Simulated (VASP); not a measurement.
Input:

```xyz
8
Lattice="0.0000 2.9788 2.9788 2.9788 0.0000 2.9788 11.9211 11.9211 -0.0060" Properties=species:S:1:pos:R:3 pbc="T T T"
Zn    11.8597    11.8597     0.0554
Zn     2.9776     2.9776     0.0012
Zn     8.9900     8.9900     5.9039
Te     1.4673     1.4673     1.5115
Te     4.5025     4.5025     1.4551
Te     7.5393     7.5393     1.3970
Te    10.3441    10.3441     1.5711
Be    11.9206    11.9206     5.9521
```

Computed with PBEsol GGA, VASP's PBE PAW potentials (set 64) (plane waves; VASP). Numerical set-up: 400 eV cut-off, 7×7×2 Γ-centred mesh, tetrahedra with Blöchl corrections, potentials Zn Te Be.

The cores are frozen, which limits the accuracy of field gradients.

Question: Give the principal components of the electric field gradient (V/Å²) and the asymmetry η at each nucleus.

Answer: 
```json
[
 {"atom": "Zn1", "Vxx": "0.2", "Vyy": "0.2", "Vzz": "-0.4", "η": "-"},
 {"atom": "Zn2", "Vxx": "-0.9", "Vyy": "-0.8", "Vzz": "1.7", "η": "0.01"},
 {"atom": "Zn3", "Vxx": "-0.6", "Vyy": "-0.6", "Vzz": "1.3", "η": "0.01"},
 {"atom": "Te4", "Vxx": "-18.8", "Vyy": "-18.8", "Vzz": "37.5", "η": "0.00"},
 {"atom": "Te5", "Vxx": "-18.1", "Vyy": "-18.1", "Vzz": "36.2", "η": "0.00"},
 {"atom": "Te6", "Vxx": "5.2", "Vyy": "5.2", "Vzz": "-10.5", "η": "0.00"},
 {"atom": "Te7", "Vxx": "16.5", "Vyy": "16.5", "Vzz": "-33.0", "η": "0.00"},
 {"atom": "Be8", "Vxx": "0.4", "Vyy": "0.4", "Vzz": "-0.7", "η": "0.00"}
]
```

The structure was generated: BeZn3Te4 was put into an ordered model structure (R3m), which need not be its known phase. It was relaxed first.
